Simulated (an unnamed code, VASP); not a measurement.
# Cross-check of ZnIn2Ga2O7 (glassy ZnIn2Ga2O7) between VASP and the unnamed code, part 2 of 2

Wanted: the spread between two codes on one cell, functional and k mesh. Of the first pair: The structure shown is the start of the unnamed-code relaxation below; VASP solves that cell, so the two are compared at the walk's first step.

VASP 6.6.1 and the unnamed code.

So far. Step 3 (VASP: single point, LDA, start cell, pair 1): The run ends at a pressure of 14.25 GPa, with forces up to 0.88 eV/Å.

### Step 5. The unnamed code: relaxation, LDA

This run makes the geometry at which the two programs are then compared.

The structure compared here is the end of the unnamed-code relaxation.

This is the run of step 2 again, met here at its other cell.

### Step 6. VASP: single point, LDA, relaxed atoms in a fixed cell, pair 2

The same cell, functional (in two slightly different forms), mesh and smearing now go to VASP, with its own data sets.

File INCAR:

```
SYSTEM = ZnIn2Ga2O7
PREC = Accurate
ENCUT = 600
EDIFF = 1E-06
NELM = 120
ISMEAR = -1
SIGMA = 0.05
LREAL = Auto
ALGO = Normal
GGA = PW92
NBANDS = 922
LORBIT = 11
LWAVE = .FALSE.
LCHARG = .FALSE.
ISIF = 2
LASPH = .TRUE.
GGA_COMPAT = .FALSE.
EFERMI = MIDGAP
```

File POSCAR:

```
ZnIn2Ga2O7
1.0
   12.3757700000      0.0545300000     -0.0768200000
    0.0545300000     12.6938100000     -0.1063600000
   -0.0768200000     -0.1063600000     12.6561200000
Ga In O Zn
30 30 105 15
Direct
    0.2680300000      0.6306200000      0.7771200000
    0.4727700000      0.0752700000      0.8876700000
    0.2970000000      0.8827900000      0.1621200000
    0.0428000000      0.0016800000      0.8983100000
    0.8511700000      0.2490000000      0.0944400000
    0.3528400000      0.6771500000      0.0053600000
    0.5007500000      0.8917100000      0.0277800000
    0.0581500000      0.8046400000      0.7299900000
    0.6648100000      0.1136100000      0.6974400000
    0.7176300000      0.9000500000      0.5131500000
    0.3200600000      0.9115500000      0.4023800000
    0.9100700000      0.0649400000      0.2428100000
    0.1098300000      0.1117500000      0.3479400000
    0.5218400000      0.0163600000      0.4606400000
    0.2608300000      0.0530600000      0.9892200000
    0.2755200000      0.2564100000      0.1864500000
    0.5144200000      0.9238900000      0.6627100000
    0.7051400000      0.0180300000      0.3245700000
    0.9016900000      0.8271200000      0.3255300000
    0.9528900000      0.6747900000      0.1354500000
    0.7952600000      0.1046200000      0.8974300000
    0.7026000000      0.7500400000      0.6931000000
    0.1431800000      0.7982900000      0.9709700000
    0.7231700000      0.6737800000      0.3255400000
    0.6063900000      0.6866600000      0.1011100000
    0.0371000000      0.2164500000      0.8742800000
    0.5104400000      0.7687400000      0.4743900000
    0.5349600000      0.8741700000      0.2698900000
    0.9119400000      0.4151800000      0.9233200000
    0.9179500000      0.3028300000      0.3382000000
[... 144 atom lines left out ...]
    0.0445800000      0.6068600000      0.9095800000
    0.1846300000      0.6375600000      0.1551000000
    0.7955100000      0.6488500000      0.9336200000
    0.5772200000      0.5827400000      0.8759100000
    0.6096600000      0.3885600000      0.6795700000
    0.8766300000      0.9916500000      0.6910300000
```

File KPOINTS:

```
Automatic mesh
0
Gamma
1 1 1
0 0 0
```

PAW data sets: Ga_d, In_d, O and Zn (LDA family, release 64).

On the command line:

```bash
$ export OMP_NUM_THREADS=3
$ mpirun -np 1 vasp_gam
```

The program printed:

```text
[banner, memory and clock lines left out]
running    1 mpi-ranks, on    1 nodes
[...]
Offloading initialized ...    1 GPUs detected
[...]
[... a notice as in an earlier step ...]

 LDA part: xc-table for (Slater(with rela. corr.)+PW92), standard interpolation
 POSCAR, INCAR and KPOINTS ok, starting setup
[...]
entering main loop
       N       E                     dE             d eps       ncg     rms          rms(c)
DAV:   1     0.473922987226E+05    0.47392E+05   -0.64532E+05  1844   0.360E+03
DAV:   2     0.120904974588E+05   -0.35302E+05   -0.33513E+05  1844   0.111E+03
DAV:   3     0.111950681661E+04   -0.10971E+05   -0.10361E+05  2076   0.443E+02
DAV:   4    -0.104928967229E+04   -0.21688E+04   -0.20811E+04  2184   0.196E+02
[...]
DAV:  21    -0.112144583282E+04   -0.41687E-06   -0.82722E-05  2952   0.375E-02    0.148E-02
DAV:  22    -0.112144583463E+04   -0.18155E-05   -0.28280E-05  2032   0.142E-02    0.110E-02
DAV:  23    -0.112144583400E+04    0.63462E-06   -0.52314E-06  1576   0.107E-02
   1 F= -.11214458E+04 E0= -.11214458E+04  d E =-.571455E-04
```

Hardware: 1 × NVIDIA H100 80GB HBM3 (shared with other runs) with 1 MPI rank × 3 threads of AMD EPYC 7R13 (Zen 3), shared host.

From OUTCAR (step 6):

```text
  FREE ENERGIE OF THE ION-ELECTRON SYSTEM (eV)
  ---------------------------------------------------
  free  energy   TOTEN  =     -1121.4458339974 eV

  energy  without entropy=    -1121.4457768519  energy(sigma->0) =    -1121.44580542

[... 1 part as in an earlier step ...]

[... 1 further part left out ...]
[key lines of the parts left out:]
E-fermi :   5.5799
```

The run ends at a pressure of 8.54 GPa, with forces up to 0.13 eV/Å.

### Step 7. Comparison

What differs besides the data sets and the points named for the pairs above, as far as they apply: the cutoff is 420 eV in the unnamed code and 600 eV in VASP (PREC = Accurate, projectors in real space). Total energies have different zeros and are not compared.

Both answers:

| quantity | unnamed code | VASP | difference |
| --- | --- | --- | --- |
| pressure (GPa) | 7.62 | 8.54 | -0.93 |
| gap on the k mesh (eV) | 1.074 | 1.073 | +0.001 |

Forces on 7 of the 180 atoms, those with the largest forces and the largest differences (eV/Å; atoms numbered as in POSCAR):

| atom | unnamed code x, y, z | VASP x, y, z |
| --- | --- | --- |
| O103 | 0.006, -0.007, -0.005 | 0.032, -0.089, 0.049 |
| O109 | -0.016, -0.010, 0.002 | -0.110, -0.033, -0.030 |
| O110 | 0.004, 0.001, 0.000 | -0.090, -0.015, 0.081 |
| O118 | -0.001, -0.010, 0.005 | -0.101, -0.026, 0.037 |
| O130 | -0.005, -0.002, -0.004 | 0.005, -0.031, -0.099 |
| O143 | 0.005, 0.017, 0.012 | 0.032, 0.115, -0.036 |
| O156 | -0.010, 0.005, -0.004 | -0.107, -0.007, 0.021 |

The forces differ by 29 meV/Å r.m.s., where the r.m.s. force is 0.009 eV/Å in the unnamed code and 0.031 eV/Å in VASP: the atoms lie near their places of rest in the unnamed code, so a percentage would say little (all taken over all components). A gap on the mesh is an upper bound, since the band edges may lie between its points.

### Step 8. Results

```json
{"r.m.s. force difference (single point, LDA, start cell, pair 1)": "16 % of the r.m.s. force", "r.m.s. force difference (single point, LDA, relaxed atoms in a fixed cell, pair 2)": "29 meV/Å", "difference in pressure (single point, LDA, relaxed atoms in a fixed cell, pair 2)": "-0.93 GPa"}
```

**Reading.** The r.m.s. force difference is 16 % of the r.m.s. force (single point, LDA, start cell, pair 1), beyond the 3 % picked in this series as the mark of a large difference. What causes the difference of the single point, LDA, start cell, pair 1 pair stays open here. What causes the difference of the single point, LDA, relaxed atoms in a fixed cell, pair 2 pair stays open here. How closely two codes agree says nothing of how well the functional describes the real material.

[Lines on the potential files, build, host, timing and source positions are cut from VASP's logs without a mark.]

[Logs are printed without paths, hosts, clocks, repeated set-up lines and the standing remarks that a program may print on its own settings, such as how far it seeks lower states.]

[Hosts, paths, dates, database ids (printed as entryN), source tags and the programs' standing remarks are cut or masked in the printed files.]

[VASP runs that did not converge can be left out without a line of their own.]
